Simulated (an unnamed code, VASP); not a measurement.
# Mo (Mo wire along [110], 5 atoms a period) in two plane-wave programs, part 2 of 2

One calculation is typed for both programs; each brings its own data sets. How far apart do they land? Of the first pair: The structure shown is the start of the unnamed-code relaxation below; VASP solves that cell, so the two are compared at the walk's first step.

VASP 6.6.1 and the unnamed code.

So far: Set-up; the unnamed code: relaxation, PBE; VASP: single point, PBE, start cell, pair 1.

### 3. VASP: single point, PBE, start cell, pair 1 (continued)

Level of this step: PBE; plane waves and PAW (Mo_sv) (VASP).

Numbers of over 12 decimals in the logs are rounded to 6 here.

From OUTCAR (step 3):

```text
ion  position               nearest neighbor table
   1  0.500  0.376  0.000-   3 2.74   5 2.74   2 2.74   3 2.74   5 2.74   4 3.16   4 3.16
   2  0.659  0.624  0.000-   4 2.74   1 2.74   4 2.74   5 3.16   5 3.16
   3  0.341  0.376  0.500-   1 2.74   4 2.74   1 2.74   5 3.16
   4  0.500  0.624  0.500-   2 2.74   3 2.74   5 2.74   2 2.74   1 3.16   1 3.16
   5  0.659  0.376  0.500-   1 2.74   4 2.74   1 2.74   2 3.16   3 3.16   2 3.16

  LATTYP: Found a simple orthorhombic cell.
 ALAT       =     4.4689150000
 B/A-ratio  =     2.0215197649
 C/A-ratio  =     2.2287288973

 Subroutine GETGRP returns: Found  2 space group operations
 (whereof  2 operations were pure point group operations)

The static configuration has the point symmetry C_1h.

 Found     10 irreducible k-points:

   k-points           NKPTS =     10   k-points in BZ     NKDIM =     10   number of bands    NBANDS=     43

   dimension x,y,z NGX =    70 NGY =   60 NGZ =   30
   dimension x,y,z NGXF=   140 NGYF=  120 NGZF=   60

   ENCUT  =  400.0 eV  29.40 Ry    5.42 a.u.  16.24 14.73  7.29*2*pi/ulx,y,z

   NELECT =      70.0000    total number of electrons

 k-points in reciprocal lattice and weights: Automatic mesh
   0.00000000  0.00000000  0.00000000       0.056
   0.00000000  0.00000000  0.05555556       0.111
   0.00000000  0.00000000  0.11111111       0.111
   0.00000000  0.00000000  0.16666667       0.111
   0.00000000  0.00000000  0.22222222       0.111
   0.00000000  0.00000000  0.27777778       0.111
   0.00000000  0.00000000  0.33333333       0.111
   0.00000000  0.00000000  0.38888889       0.111
   0.00000000  0.00000000  0.44444444       0.111
   0.00000000  0.00000000  0.50000000       0.056

 average (electrostatic) potential at core
       1 -82.0395       2 -81.8278       3 -81.8974       4 -82.0648       5 -82.0887

 E-fermi :  -0.2785

 k-point     1 :       0.0000    0.0000    0.0000
  band No.  band energies     occupation
    ...
     32      -1.1474      2.00000
     33      -0.7841      1.99992
     34      -0.7394      1.99980
     35      -0.4164      1.88084
     36      -0.3028      1.23828
     37       0.0259      0.00453
     38       0.2754      0.00003
     39       0.2824      0.00003
     40       0.3475      0.00001
     41       0.5814      0.00000
    ...

 k-point     2 :       0.0000    0.0000    0.0556
  band No.  band energies     occupation
    ...
     32      -1.1806      2.00000
     33      -0.9023      1.99999
     34      -0.6023      1.99693
     35      -0.3957      1.82486
     36      -0.3005      1.21668
     37       0.0159      0.00553
     38       0.2097      0.00011
     39       0.3075      0.00002
     40       0.4210      0.00000
     41       0.5922      0.00000
    ...

 k-point     3 :       0.0000    0.0000    0.1111
  band No.  band energies     occupation
    ...
     32      -1.1106      2.00000
     33      -1.0158      2.00000
     34      -0.4572      1.94540
     35      -0.3626      1.68614
     36      -0.2930      1.14439
     37      -0.0079      0.00889
     38       0.1659      0.00028
     39       0.3425      0.00001
     40       0.5181      0.00000
     41       0.6361      0.00000
    ...

  Total      -15.7259233    -14.5693365    -24.5517770     -2.5180079      0.0000000      0.0000000
  in kB      -62.6592534    -58.0508841    -97.8254816    -10.0328922      0.0000000      0.0000000
  external PRESSURE =     -72.8452064 kB  Pullay stress =       0.0000000 kB

  energy-cutoff  :      400.00
  volume of cell :      402.11
      direct lattice vectors                 reciprocal lattice vectors
     9.960000000  0.000000000  0.000000000     0.100401606  0.000000000  0.000000000
     0.000000000  9.034000000  0.000000000     0.000000000  0.110692938  0.000000000
     0.000000000  0.000000000  4.468915000     0.000000000  0.000000000  0.223767962

 POSITION                                       TOTAL-FORCE (eV/Angst)
 -----------------------------------------------------------------------------------
      4.98000      3.40000      0.00000         0.404107      2.201474      0.000000
      6.56000      5.63446      0.00000        -2.626581     -2.547291      0.000000
      3.40000      3.40000      2.23446         3.889852      1.568365      0.000000
      4.98000      5.63446      2.23446         1.508671     -3.769171      0.000000
      6.56000      3.40000      2.23446        -3.176049      2.546622      0.000000
 -----------------------------------------------------------------------------------
    total drift:                               -0.000228     -0.000867      0.002928

  FREE ENERGIE OF THE ION-ELECTRON SYSTEM (eV)
  ---------------------------------------------------
  free  energy   TOTEN  =       -39.0922494633 eV

  energy  without entropy=      -38.9687651692  energy(sigma->0) =      -39.03050732

 total charge
# of ion       s       p       d       tot
------------------------------------------
    1        2.359   6.096   3.787  12.242
    2        2.355   6.009   3.888  12.252
    3        2.344   5.991   3.931  12.265
    4        2.340   6.051   3.832  12.224
    5        2.313   6.022   3.875  12.209
--------------------------------------------------
tot         11.711  30.168  19.313  61.192

[... 3 further parts left out ...]
```

### 4. Comparison

Known differences besides the potentials themselves: the cutoff is 420 eV in the unnamed code and 400 eV in VASP. Total energies have different zeros and are not compared.

Forces (eV/Å; atoms numbered as in POSCAR):

```
atom        unnamed x, y, z           VASP x, y, z
 Mo1    0.406, 2.209, 0.000    0.404, 2.201, 0.000
 Mo2  -2.644, -2.554, 0.000  -2.627, -2.547, 0.000
 Mo3    3.905, 1.573, 0.000    3.890, 1.568, 0.000
 Mo4   1.522, -3.779, 0.000   1.509, -3.769, 0.000
 Mo5   -3.189, 2.551, 0.000   -3.176, 2.547, 0.000
```

The forces differ by 8.5 meV/Å r.m.s., which is 0.4 % of the r.m.s. force of 2.145 eV/Å (both taken over all components).

### 5. The unnamed code: relaxation, PBE

This run makes the geometry at which the two programs are then compared. The cell compared in this pair holds 369.64 Å³, against 402.11 Å³ for the pair before.

The structure compared here is the end of the unnamed-code relaxation.

This is the run of step 2 again, met here at its other cell.

### 6. VASP: single point, PBE, cell relaxed in part, pair 2

The same cell, functional, mesh and smearing now go to VASP, with its own data sets.

INCAR reads:

```
SYSTEM = Mo
PREC = Accurate
ENCUT = 500
EDIFF = 1E-06
NELM = 120
ISMEAR = -1
SIGMA = 0.05
LREAL = .FALSE.
ALGO = Normal
GGA = PE
NBANDS = 43
LASPH = .TRUE.
LORBIT = 11
LWAVE = .FALSE.
LCHARG = .FALSE.
ISIF = 2
GGA_COMPAT = .FALSE.
KPAR = 2
```

POSCAR reads:

```
Mo
1.0
    9.9600000000      0.0000000000      0.0000000000
    0.0000000000      9.0340000000      0.0000000000
    0.0000000000      0.0000000000      4.1080346944
Mo
5
Direct
    0.4438495008      0.4378533604      0.0000000000
    0.6865719645      0.4501870269      0.0000000000
    0.3613319844      0.5594316009      0.5000000000
    0.5916341865      0.5998451792      0.5000000000
    0.5752469018      0.3291400886      0.5000000000
```

KPOINTS reads:

```
Automatic mesh
0
Gamma
1 1 18
0 0 0
```

Potentials, in the order of the species: Mo_sv (PBE family, release 64).

Started as:

```sh
$ mpirun -np 2 vasp_std
```

Log:

```text
[... set-up lines as in an earlier step ...]
 entering main loop
       N       E                     dE             d eps       ncg     rms          rms(c)
DAV:   1     0.539960482837E+03    0.53996E+03   -0.42400E+04  1284   0.132E+03
DAV:   2    -0.188087600210E+02   -0.55877E+03   -0.54513E+03  1019   0.362E+02
DAV:   3    -0.471730203967E+02   -0.28364E+02   -0.27457E+02  1103   0.607E+01
DAV:   4    -0.485269627347E+02   -0.13539E+01   -0.13315E+01  1192   0.985E+00
[...]
DAV:  20    -0.425017962072E+02   -0.11878E-05   -0.11064E-05   800   0.189E-02    0.379E-03
DAV:  21    -0.425017979067E+02   -0.16995E-05   -0.23892E-06   832   0.780E-03    0.152E-03
DAV:  22    -0.425017982495E+02   -0.34278E-06   -0.55052E-07   576   0.360E-03
   1 F= -.42501798E+02 E0= -.42464204E+02  d E =-.751881E-01
```

Parts of OUTCAR (step 6):

```text
  Total        0.5767432     -0.1915338      0.3227239      0.0006023      0.0000000      0.0000000
  in kB        2.4998823     -0.8301993      1.3988404      0.0026108      0.0000000      0.0000000
  external PRESSURE =       1.0228411 kB  Pullay stress =       0.0000000 kB

 POSITION                                       TOTAL-FORCE (eV/Angst)
 -----------------------------------------------------------------------------------
      4.42074      3.95557      0.00000        -0.050512     -0.033419      0.000000
      6.83826      4.06699      0.00000         0.083865     -0.001402      0.000000
      3.59887      5.05391      2.05402        -0.125612      0.020043      0.000000
      5.89268      5.41900      2.05402         0.096077      0.089645      0.000000
      5.72946      2.97345      2.05402        -0.003818     -0.074868      0.000000
 -----------------------------------------------------------------------------------
    total drift:                                0.000768      0.000617      0.000000

  FREE ENERGIE OF THE ION-ELECTRON SYSTEM (eV)
  ---------------------------------------------------
  free  energy   TOTEN  =       -42.5017982495 eV

  energy  without entropy=      -42.4266101021  energy(sigma->0) =      -42.46420418

[... 1 part as in an earlier step ...]

[... 2 further parts left out ...]
[key lines of the parts left out:]
E-fermi :  -0.1064
```

### 7. Differences

What differs besides the data sets and the points named for the pairs above, as far as they apply: the cutoff is 420 eV in the unnamed code and 500 eV in VASP; the unnamed code's pressure holds a Pulay correction, VASP's none. Total energies have different zeros and are not compared.

Both answers:

```csv
quantity,unnamed code,VASP,difference
pressure (GPa),-0.03,0.10,-0.13
```

Forces (eV/Å; atoms numbered as in POSCAR):

```
atom        unnamed x, y, z           VASP x, y, z
 Mo1  -0.002, -0.001, 0.000  -0.051, -0.033, 0.000
 Mo2   0.004, -0.002, 0.000   0.084, -0.001, 0.000
 Mo3  -0.002, -0.001, 0.000   -0.126, 0.020, 0.000
 Mo4    0.001, 0.004, 0.000    0.096, 0.090, 0.000
 Mo5  -0.001, -0.001, 0.000  -0.004, -0.075, 0.000
```

The forces differ by 56 meV/Å r.m.s., where the r.m.s. force is 0.002 eV/Å in the unnamed code and 0.058 eV/Å in VASP: the atoms lie near their places of rest in the unnamed code, so a percentage would say little (all taken over all components).

### 8. What came out

```
r.m.s. force difference (single point, PBE, start cell, pair 1)           : 0.40 % of the r.m.s. force
r.m.s. force difference (single point, PBE, cell relaxed in part, pair 2) : 56 meV/Å
```

What this shows: The r.m.s. force difference is 56 meV/Å (single point, PBE, cell relaxed in part, pair 2), beyond the 12 meV/Å picked in this series as the mark of a large difference. What causes the difference of the single point, PBE, cell relaxed in part, pair 2 pair stays open here. How closely two codes agree says nothing of how well the functional describes the real material.

[Lines on the potential files, build, host, timing and source positions are cut from VASP's logs without a mark.]

[Logs are printed without paths, hosts, clocks, repeated set-up lines and the standing remarks that a program may print on its own settings, such as how far it seeks lower states.]

[Hosts, paths, dates, database ids (printed as entryN), source tags and the programs' standing remarks are cut or masked in the printed files.]

[VASP runs that did not converge can be left out without a line of their own.]
